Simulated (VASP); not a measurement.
A convergence study with VASP on Rh (fcc): one setting is varied, all else stays as given below, so the limit is that of these other settings. Each run relaxes cell and ions from the cell shown.

```yaml
crystal:
  lattice:
    - [0.00000, 1.90000, 1.90000]
    - [1.90000, 0.00000, 1.90000]
    - [1.90000, 1.90000, 0.00000]
  atoms:
    - { symbol: Rh, position: [0.00000, 0.00000, 0.00000] }
```

All values below come from PBEsol GGA, VASP's PBE PAW potentials (set 64) (plane waves; VASP). The tightest run used: 550 eV cut-off, 21×21×21 Γ-centred mesh, first-order Methfessel-Paxton smearing of 0.10 eV, potentials Rh_pv.

```
setting     relaxed volume (Å³/atom)  E (eV/atom)  irreducible k-points
----------  ------------------------  -----------  --------------------
2×2×2 mesh                    17.344      -4.7517                     3
3×3×3 mesh                    14.634      -6.7566                     4
4×4×4 mesh                    13.156      -8.5933                     8
5×5×5 mesh                    13.616      -7.9821                    10
```

**Question.** These are the cheaper rows. Estimate the results at 21×21×21 mesh, and how far the last row shown lies from them.

**Answer.** 
| quantity | tightest run | last row shown is off by |
|---|---|---|
| relaxed volume (Å³/atom) | 13.488 | 0.128 |
| E (eV/atom) | -8.1389 | 0.1569 |

The compound is Rh in the fcc structure.
